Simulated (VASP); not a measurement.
# GaBiH2 in VASP: a series of runs

Runs on GaBiH2. Level: PBE+D3(BJ). Tasks: single point.

All numbers are computed with VASP 6.6.1; they aren't measurements. Logs are shortened: lines on timing, memory, paths and dates and some standing lists are left out, and cuts for length are marked.

## 1. The slab as given

The cell holds a slab with vacuum, 4 atoms: a = 4.409 Å, b = 4.409 Å, c = 32.000 Å, α = 90.00°, β = 90.00°, γ = 120.00°.

The cell was built by a generator and needn't be a form met in nature.

## 2. Single point, PBE+D3(BJ)

The input, INCAR:

```
PREC = Accurate
ENCUT = 520
EDIFF = 1E-7
ISMEAR = 0
SIGMA = 0.02
LREAL = False
LASPH = True
NELM = 60
ALGO = Fast
ISIF = 2
LWAVE = False
LCHARG = False
LDIPOL = True
IDIPOL = 3
DIPOL = 0.5 0.5 0.498
GGA = PE
IVDW = 12
NBANDS = 23
```

The input, KPOINTS:

```
regular mesh
0
Gamma
  9 9 1
```

The input, POSCAR:

```
GaBiH2
1.0
    4.4091000000      0.0000000000      0.0000000000
   -2.2045500000      3.8183926078      0.0000000000
    0.0000000000      0.0000000000     32.0000000000
Ga Bi H
1 1 2
Direct
    0.3333333333      0.6666666667      0.5140625000
    0.6666666667      0.3333333333      0.4859375000
    0.3333333333      0.6666666667      0.5618750000
    0.6666666667      0.3333333333      0.4300000000
```

Potentials or basis: VASP PAW PBE potentials, release 64 (Ga_d, Bi_d, H).

The run is started by

```console
cat potpaw_PBE.64/Ga_d/POTCAR potpaw_PBE.64/Bi_d/POTCAR potpaw_PBE.64/H/POTCAR > POTCAR
mpirun -np 1 vasp_std > vasp.out
```

OUTCAR:

```text
PREC = Accurate
   ENCUT = 520
   EDIFF = 1E-7
   ISMEAR = 0
   LREAL = False
   LASPH = True
   NELM = 60
   ISIF = 2
   GGA = PE
   IVDW = 12
 IVDW          = 12

 ion  position               nearest neighbor table
   1  0.333  0.667  0.514-   3 1.53   2 2.70   2 2.70   2 2.70
   2  0.667  0.333  0.486-   4 1.79   1 2.70   1 2.70   1 2.70
   3  0.333  0.667  0.562-   1 1.53
   4  0.667  0.333  0.430-   2 1.79

  LATTYP: Found a hexagonal cell.
 ALAT       =     4.4091000000
 C/A-ratio  =     7.2577169944

  Lattice vectors:

 A1 = (   4.4091000000,   0.0000000000,   0.0000000000)
 A2 = (  -2.2045500000,   3.8183926078,   0.0000000000)
 A3 = (   0.0000000000,   0.0000000000,  32.0000000000)

Analysis of symmetry for initial positions (statically):
=====================================================================
 Subroutine PRICEL returns:
 Original cell was already a primitive cell.

 Routine SETGRP: Setting up the symmetry group for a
 hexagonal supercell.

 Subroutine GETGRP returns: Found  6 space group operations
 (whereof  6 operations were pure point group operations)
 out of a pool of 24 trial point group operations.

The static configuration has the point symmetry C_3v.

Analysis of symmetry for dynamics (positions and initial velocities):
=====================================================================
 Subroutine PRICEL returns:
 Original cell was already a primitive cell.

 Routine SETGRP: Setting up the symmetry group for a
 hexagonal supercell.

 Subroutine GETGRP returns: Found  6 space group operations
 (whereof  6 operations were pure point group operations)
 out of a pool of 24 trial point group operations.

The dynamic configuration has the point symmetry C_3v.

 Subroutine INISYM returns: Found  6 space group operations
 (whereof  6 operations are pure point group operations),
 and found     1 'primitive' translations

----------------------------------------------------------------------------------------

                                     Primitive cell

  volume of cell :     538.7416

  direct lattice vectors                    reciprocal lattice vectors
     4.409100000  0.000000000  0.000000000     0.226803656  0.130945152  0.000000000
    -2.204550000  3.818392608  0.000000000     0.000000000  0.261890304  0.000000000
     0.000000000  0.000000000 32.000000000     0.000000000  0.000000000  0.031250000

  length of vectors
     4.409100000  4.409100000 32.000000000     0.261890304  0.261890304  0.031250000

[... 81 lines left out ...]
   PSTRESS=    0.0 pullay stress
   NELECT =      30.0000    total number of electrons
   NUPDOWN=      -1.0000    fix difference up-down
   EMIN   =  10.00;   EMAX   =-10.00  energy-range for DOS
   EFERMI =   0.00;   METHOD = LEGACY
   ISMEAR =     0;   SIGMA  =   0.02  broadening in eV -4-tet -1-fermi 0-gaus
   EFERMI_NEDOS =   21; number of points for ismear=-14 and -15
   IALGO  =     68    algorithm
   IMIX   =      4    mixing-type and parameters
     AMIX     =   0.40;   BMIX     =  1.00
     AMIX_MAG =   1.60;   BMIX_MAG =  1.00
  volume/ion in A,a.u.               =     134.69       908.90
  Fermi-wavevector in a.u.,A,eV,Ry     =   0.625156  1.181374  5.317429  0.390820
  Thomas-Fermi vector in A             =   1.685963
   LORBIT       =      0    0 simple, 1 ext, 2 COOP (PROOUT), +10 PAW based schemes
   GGA     = PE    functional components
   LHFCALC =     F    Hartree Fock is set to
   AEXX    =    0.0000 exact exchange contribution
   IVDW    =    12    specifies the selected vdW correction
   LEPSILON=     F    determine dielectric tensor
   LRPA    =     F    only Hartree local field effects (RPA)
 non-spin polarized calculation
 RMM-DIIS sequential band-by-band and
 Gauss-broadening in eV      SIGMA  =   0.02
  energy-cutoff  :      520.00
  volume of cell :      538.74
 maximum number of plane-waves:     14546
 NGX is ok and might be reduce to    36
   NGX = 17   NGY = 17   NGZ =119

 dipolmoment           0.000000      0.000000     -0.000003 electrons x Angstroem

 number of electron      30.0000003 magnetization

 dipolmoment           0.000000      0.000000      0.043214 electrons x Angstroem

 Free energy of the ion-electron system (eV)
  ---------------------------------------------------
  ext. energy  EPLUGINS =         0.00000000
  ---------------------------------------------------
  free energy    TOTEN  =       -12.51327889 eV

  energy without entropy =      -12.51327889  energy(sigma->0) =      -12.51327889

 E-fermi :  -3.4688     XC(G=0):  -1.5989

 val. band max:       -3.5866951475   @ k =   0.0000   0.0000   0.0000
 cond. band min:      -3.0533967924   @ k =   0.0000   0.0000   0.0000
 fundamental gap:      0.5332983551
 Fermi energy:        -3.4688106716

 k-point     1 :       0.0000    0.0000    0.0000
  band No.  band energies     occupation
      1     -26.0116      2.00000
      2     -25.9346      2.00000
      3     -25.9346      2.00000
      4     -25.8946      2.00000
      5     -25.8946      2.00000
      6     -18.2441      2.00000
[... 301 lines left out ...]
     22       3.4150      0.00000
     23       3.5691      0.00000

------------------------ aborting loop because EDIFF is reached ----------------------------------------

 vacuum level on the upper side and lower side of the slab       (xc-potential included)         0.222        -0.235

 Edisp (eV)   -0.37528

 E8    (eV) :    -0.1782

  FORCE on cell =-STRESS in cart. coord.  units (eV):
  Direction    XX          YY          ZZ          XY          YZ          ZX
  --------------------------------------------------------------------------------------
  -------------------------------------------------------------------------------------
  Total       1.09523     1.09523     0.58232     0.00000    -0.00000     0.00000
  in kB       3.25712     3.25712     1.73177     0.00000    -0.00000     0.00000
  external pressure =        2.75 kB  Pullay stress =        0.00 kB

 VOLUME and BASIS-vectors are now :
 -----------------------------------------------------------------------------
  energy-cutoff  :      520.00
  volume of cell :      538.74
      direct lattice vectors                 reciprocal lattice vectors
     4.409100000  0.000000000  0.000000000     0.226803656  0.130945152  0.000000000
    -2.204550000  3.818392608  0.000000000     0.000000000  0.261890304  0.000000000
     0.000000000  0.000000000 32.000000000     0.000000000  0.000000000  0.031250000

 POSITION                                       TOTAL-FORCE (eV/Angst)
 -----------------------------------------------------------------------------------
     -0.00000      2.54560     16.45000        -0.000000     -0.000000     -0.561916
      2.20455      1.27280     15.55000        -0.000000      0.000000      0.015484
     -0.00000      2.54560     17.98000         0.000000      0.000000      0.499040
      2.20455      1.27280     13.76000         0.000000      0.000000      0.047392
 -----------------------------------------------------------------------------------
    total drift:                                0.000000     -0.000001     -0.001996

  FREE ENERGIE OF THE ION-ELECTRON SYSTEM (eV)
  ---------------------------------------------------
  free  energy   TOTEN  =       -12.8885596555 eV

  energy  without entropy=      -12.8885596555  energy(sigma->0) =      -12.88855966

 vacuum level on the upper side and lower side of the slab         1.347         0.882
```

OSZICAR:

```text
N       E                     dE             d eps       ncg     rms          rms(c)
DAV:   1     0.171656461923E+03    0.17166E+03   -0.12536E+04   712   0.946E+02
DAV:   2     0.113656530350E+01   -0.17052E+03   -0.16576E+03   674   0.239E+02
DAV:   3    -0.127287147068E+02   -0.13865E+02   -0.13811E+02   741   0.808E+01
[... 19 lines left out ...]
RMM:  23    -0.125132783839E+02   -0.71390E-06   -0.36067E-08   553   0.155E-03    0.108E-04
RMM:  24    -0.125132786240E+02   -0.24010E-06   -0.17334E-08   536   0.123E-03    0.363E-05
RMM:  25    -0.125132787400E+02   -0.11598E-06   -0.10752E-08   516   0.104E-03    0.342E-05
RMM:  26    -0.125132788446E+02   -0.10461E-06   -0.75340E-09   496   0.873E-04    0.143E-05
RMM:  27    -0.125132788898E+02   -0.45202E-07   -0.50569E-09   460   0.757E-04
   1 F= -.12888560E+02 E0= -.12888560E+02  d E =-.227338E-18
```

Wall time 6.7 min (1 thread of Intel Xeon Platinum 8259CL at 2.50GHz (Skylake/Cascade Lake), shared host); peak memory 0.76 GiB.

Results:

| Item | Value |
| --- | --- |
| Free energy | -12.8886 eV |
| Largest force | 0.562 eV/Å |
| Band gap on the k mesh | 0.53 eV, direct |
| Dispersion energy per atom | -0.094 eV |

Forces in eV/Å, atoms in the order of the input:
```
Ga   0.000  0.000 -0.562
Bi   0.000  0.000  0.015
H    0.000  0.000  0.499
H    0.000  0.000  0.047
```

Caveat: spin-orbit coupling is left out, which as a rule narrows the gap of such compounds by several tenths of an eV.

## 3. Single point, PBE+D3(BJ) (the lower layer alone in the bilayer's cell)

The input, INCAR:

```
ALGO = Normal ; DIPOL = 0.5 0.5 0.257
EDIFF = 1E-7 ; ENCUT = 520
GGA = PE ; IDIPOL = 3
ISIF = 2 ; ISMEAR = 0
IVDW = 12 ; LASPH = True
LCHARG = False ; LDIPOL = True
LREAL = False ; LWAVE = False
NBANDS = 23 ; NELM = 80
PREC = Accurate ; SIGMA = 0.05
```

The input, KPOINTS:

```
k-points
0
Gamma
  6 6 1
```

The input, POSCAR:

```
GaBiH2
1.0
    4.5372803973      0.0000000000      0.0000000000
   -2.2686401987      3.9294000882      0.0000000000
    0.0000000000      0.0000000000     25.8582420317
Ga Bi H
1 1 2
Direct
    0.3333333333      0.6666666667      0.2748435897
    0.6666666667      0.3333333333      0.2433009407
    0.3333333333      0.6666666667      0.3356423459
    0.6666666667      0.3333333333      0.1740257514
```

Potentials or basis: VASP PAW PBE potentials, release 64 (Ga_d, Bi_d, H).

The run is started by

```console
cat potpaw_PBE.64/Ga_d/POTCAR potpaw_PBE.64/Bi_d/POTCAR potpaw_PBE.64/H/POTCAR > POTCAR
mpirun -np 1 vasp_std > vasp.out
```

It took 2.5 min on 1 thread of Intel Xeon Platinum 8259CL at 2.50GHz (Skylake/Cascade Lake), shared host; peak memory 0.57 GiB.

Results (log left out):

| Property | Result |
| --- | --- |
| Free energy | -12.9146 eV |
| Largest force | 0.027 eV/Å |
| Band gap on the k mesh | 0.29 eV, direct |
| Dispersion energy per atom | -0.088 eV |

Forces on the atoms (eV/Å):
```
Ga   0.000  0.000  0.027
Bi   0.000  0.000 -0.011
H    0.000  0.000 -0.027
H    0.000  0.000  0.010
```

Levels at points of the mesh, in eV from the valence-band top:
```csv
k point,band 13,band 14,band 15,band 16,band 17,band 18
"(0.00, 0.00, 0.00)",-2.38,0.00,0.00,0.29,3.43,4.01
"(0.50, 0.00, 0.00)",-3.35,-2.22,-1.22,1.67,3.37,4.43
```

Caveat: spin-orbit coupling is left out, which as a rule narrows the gap of such compounds by several tenths of an eV.
